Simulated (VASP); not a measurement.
Level of theory: HSE06 screened hybrid, VASP's PBE PAW potentials (set 64) (plane waves; VASP).

VASP ran on this input.

**KPOINTS**
```
kpoints
0
Gamma
1 1 1
```

INCAR:
```
AEXX=0.25
ALGO=Normal
EDIFF=1E-5
ENCUT=400
GGA=PE
HFSCREEN=0.2
ISIF=0
ISMEAR=0
ISPIN=2
ISYM=0
LASPH=T
LCHARG=F
LHFCALC=T
LORBIT=10
LREAL=Auto
LWAVE=F
MAGMOM=71*0.0141
NELECT=283.0
NELM=50
NELMIN=4
NUPDOWN=1
PREC=Normal
PRECFOCK=Fast
SIGMA=0.05
SYSTEM=C36Si35
```

POSCAR:
```
C36Si35
1
    4.6409808260    -8.0384148411     0.0000000000
    4.6409808260     8.0384148411     0.0000000000
    0.0000000000     0.0000000000    10.1276834096
Si C
35 36
Direct
  0.9990204285   0.9993651861   0.0013070908
  0.9976999868   0.0023370125   0.4965272667
  0.2204746806   0.1076984676   0.7536650666
  0.1099281490   0.2216764292   0.2492387009
  0.9992340723   0.3331129094   0.0012318182
  0.9980929850   0.3288844578   0.4965710594
  0.2207644626   0.4460592586   0.7535964774
  0.1110132555   0.5557582842   0.2504516751
  0.9999645638   0.6666634465   0.0011853061
  0.9999964343   0.6666691729   0.4993429608
  0.2219454179   0.7776465391   0.7528653086
  0.1109013448   0.8887509264   0.2504631806
  0.3335598941   0.9994801887   0.0012885689
  0.3378402802   0.0024926899   0.4965576636
  0.5555208487   0.1113419450   0.7520648153
  0.4448590183   0.2218084542   0.2492613248
  0.3331986394   0.3332562202   0.0021319647
  0.5588201957   0.4461519541   0.7536558388
  0.4448440831   0.5566202578   0.2492975339
  0.3336824414   0.6675178937   0.0012450509
  0.3379365309   0.6689343199   0.4965351711
  0.5555948967   0.7778072604   0.7520768624
  0.4452807840   0.8894773654   0.2494079410
  0.6666618390   0.0001238445   0.0000028271
  0.6666774631   0.0001961254   0.4995889177
  0.8890891332   0.1111987833   0.7520423971
  0.7772976558   0.2214866382   0.2494077460
  0.6672229298   0.3331962746   0.0012874459
  0.6642615491   0.3290114383   0.4965763502
  0.8891672368   0.4448031485   0.7528320255
  0.7778599187   0.5558179426   0.2504485682
  0.6671648706   0.6675831670   0.0012941504
  0.6642180796   0.6690021294   0.4965276416
  0.8890114994   0.7775717234   0.7528973670
  0.7771833088   0.8895156128   0.2494174028
  0.9988373534   0.9993794294   0.8144183335
  0.9991856621   0.9997853397   0.3116142563
  0.2059929766   0.0787845310   0.5696491195
  0.1092871589   0.2212815252   0.0600703864
  0.9990842868   0.3328036458   0.8143262783
  0.9993358648   0.3329557584   0.3116209288
  0.2064626305   0.4604902611   0.5695052309
  0.1111431825   0.5556096534   0.0618579988
  0.0000744206   0.6667120320   0.8136063113
  0.9999040804   0.6667494088   0.3130526615
  0.2208269208   0.7770970302   0.5633572553
  0.1110151512   0.8888827026   0.0618778563
  0.3339237200   0.9994925091   0.8143790937
  0.3336797573   0.9998851605   0.3116332046
  0.5556624556   0.1112440892   0.5621349550
  0.4452607992   0.2214137849   0.0600903691
  0.3333030730   0.3331979465   0.8104320193
  0.3332324165   0.3333569415   0.2882615804
  0.5876239371   0.4606927930   0.5696254348
  0.4452356663   0.5571677337   0.0600526429
  0.3339716568   0.6677785144   0.8143111291
  0.3337990548   0.6674458196   0.3116058708
  0.5557197044   0.7781782255   0.5621542468
  0.4451233865   0.8893398743   0.0617206986
  0.6667668542   0.0001793680   0.8124115853
  0.6666290004   0.0002082555   0.3129016905
  0.8887359956   0.1110677738   0.5621334402
  0.7774859826   0.2217065851   0.0616957892
  0.6672764470   0.3329382418   0.8143818821
  0.6667722900   0.3330497992   0.3116886467
  0.8897372805   0.4458297081   0.5633215509
  0.7777802522   0.5557166745   0.0619066398
  0.6671783064   0.6678325757   0.8144029925
  0.6667978328   0.6675232255   0.3116203036
  0.8895780227   0.7770684631   0.5633823409
  0.7773525420   0.8893541522   0.0617667901
```

POTCAR, in this order: Si C (PBE.64 set). Program: vasp_gam. Read from the step before: WAVECAR.

The run wrote:

OSZICAR:
```
       N       E                     dE             d eps       ncg     rms          rms(c)
DAV:   1    -0.615513593307E+03   -0.61551E+03   -0.11455E+01   712   0.790E+00    0.157E+01
DAV:   2    -0.615595058286E+03   -0.81465E-01   -0.39607E-01   780   0.146E+00    0.112E+01
DAV:   3    -0.615578751997E+03    0.16306E-01   -0.87741E-02   832   0.675E-01    0.673E+00
DAV:   4    -0.615573854477E+03    0.48975E-02   -0.11012E-02   804   0.238E-01    0.391E+00
DAV:   5    -0.615571036454E+03    0.28180E-02   -0.29587E-03   796   0.131E-01    0.223E+00
DAV:   6    -0.615570298938E+03    0.73752E-03   -0.12373E-03   788   0.736E-02    0.129E+00
DAV:   7    -0.615570027859E+03    0.27108E-03   -0.15142E-04   816   0.326E-02    0.742E-01
DAV:   8    -0.615569949674E+03    0.78185E-04   -0.89285E-05   812   0.229E-02    0.420E-01
DAV:   9    -0.615569927952E+03    0.21721E-04   -0.21443E-05   564   0.125E-02    0.241E-01
DAV:  10    -0.615569921466E+03    0.64868E-05   -0.10838E-05   436   0.907E-03
   1 F= -.61556992E+03 E0= -.61556992E+03  d E =-.205362E-14  mag=     1.0000
```

OUTCAR:
```
------------------------ aborting loop because EDIFF is reached ----------------------------------------
  volume of cell :      755.65
      direct lattice vectors                 reciprocal lattice vectors
     4.640980826 -8.038414841  0.000000000     0.107735847 -0.062201318  0.000000000
     4.640980826  8.038414841  0.000000000     0.107735847  0.062201318  0.000000000
     0.000000000  0.000000000 10.127683410     0.000000000  0.000000000  0.098739263
  FREE ENERGIE OF THE ION-ELECTRON SYSTEM (eV)
  ---------------------------------------------------
  free  energy   TOTEN  =      -615.5699214657 eV

  energy  without entropy=     -615.5699214657  energy(sigma->0) =     -615.56992147

  exchange ACFDT corr.  =         0.00000000  see jH, gK, PRB 81, 115126

 total charge

# of ion       s       p       d       tot
------------------------------------------
    1        0.704   0.984   0.000   1.688
    2        0.711   0.991   0.000   1.702
    3        0.707   0.991   0.000   1.697
    4        0.706   0.990   0.000   1.696
    5        0.704   0.984   0.000   1.687
    6        0.711   0.991   0.000   1.702
    7        0.707   0.990   0.000   1.697
    8        0.705   0.974   0.000   1.679
    9        0.703   0.978   0.000   1.681
   10        0.706   0.983   0.000   1.689
   11        0.706   0.977   0.000   1.683
   12        0.705   0.974   0.000   1.679
   13        0.704   0.984   0.000   1.687
   14        0.711   0.991   0.000   1.702
   15        0.705   0.973   0.000   1.678
   16        0.706   0.990   0.000   1.696
   17        0.700   0.964   0.000   1.664
   18        0.707   0.991   0.000   1.697
   19        0.706   0.990   0.000   1.696
   20        0.704   0.983   0.000   1.687
   21        0.711   0.991   0.000   1.702
   22        0.705   0.973   0.000   1.678
   23        0.706   0.978   0.000   1.684
   24        0.704   0.979   0.000   1.683
   25        0.706   0.976   0.000   1.681
   26        0.705   0.973   0.000   1.678
   27        0.706   0.978   0.000   1.684
   28        0.704   0.983   0.000   1.687
   29        0.711   0.991   0.000   1.702
   30        0.706   0.976   0.000   1.683
   31        0.705   0.974   0.000   1.679
   32        0.704   0.984   0.000   1.687
   33        0.711   0.991   0.000   1.702
   34        0.706   0.977   0.000   1.683
   35        0.706   0.979   0.000   1.685
   36        0.828   1.727   0.000   2.555
   37        0.827   1.729   0.000   2.556
   38        0.890   1.537   0.000   2.427
   39        0.830   1.722   0.000   2.552
   40        0.828   1.727   0.000   2.555
   41        0.827   1.728   0.000   2.556
   42        0.889   1.537   0.000   2.426
   43        0.827   1.721   0.000   2.548
   44        0.826   1.729   0.000   2.555
   45        0.826   1.725   0.000   2.551
   46        0.846   1.648   0.000   2.494
   47        0.827   1.722   0.000   2.548
   48        0.828   1.727   0.000   2.555
   49        0.827   1.729   0.000   2.556
   50        0.831   1.720   0.000   2.551
   51        0.830   1.722   0.000   2.552
   52        0.831   1.680   0.000   2.511
   53        0.859   1.639   0.000   2.499
   54        0.889   1.537   0.000   2.426
   55        0.830   1.722   0.000   2.552
   56        0.828   1.727   0.000   2.555
   57        0.827   1.729   0.000   2.556
   58        0.831   1.720   0.000   2.552
   59        0.828   1.730   0.000   2.558
   60        0.826   1.726   0.000   2.552
   61        0.826   1.727   0.000   2.554
   62        0.831   1.720   0.000   2.552
   63        0.828   1.730   0.000   2.558
   64        0.828   1.727   0.000   2.555
   65        0.827   1.728   0.000   2.555
   66        0.846   1.648   0.000   2.494
   67        0.827   1.722   0.000   2.548
   68        0.828   1.727   0.000   2.555
   69        0.827   1.729   0.000   2.556
   70        0.847   1.648   0.000   2.494
   71        0.828   1.731   0.000   2.558
--------------------------------------------------
tot         54.791  95.571   0.000 150.361

 magnetization (x)

# of ion       s       p       d       tot
------------------------------------------
    1        0.000   0.001   0.000   0.001
    2       -0.000  -0.001   0.000  -0.001
    3       -0.000  -0.000   0.000  -0.000
    4       -0.004  -0.009   0.000  -0.012
    5        0.000   0.001   0.000   0.001
    6       -0.000  -0.001   0.000  -0.001
    7       -0.000  -0.000   0.000  -0.000
    8       -0.000  -0.000   0.000  -0.000
    9       -0.000   0.000   0.000   0.000
   10        0.001   0.000   0.000   0.001
   11        0.001   0.001   0.000   0.001
   12       -0.000  -0.000   0.000  -0.000
   13        0.000   0.001   0.000   0.001
   14       -0.000  -0.001   0.000  -0.001
...
```
(Selected blocks of OUTCAR.)

This is a single-point run: the electronic loop converged, the atoms were not moved, and the total moment was held at 1 μB (NUPDOWN=1).  The cell is charged, with a uniform compensating background. The supercell is sampled at Γ alone, which is coarse: total energies, pressure and levels can be off, energies of defects by several tenths of an eV.

The cell is a supercell with a defect, built from SiC (4h): vac_Si, charge +1. The cell's shape comes from a PBE relaxation.
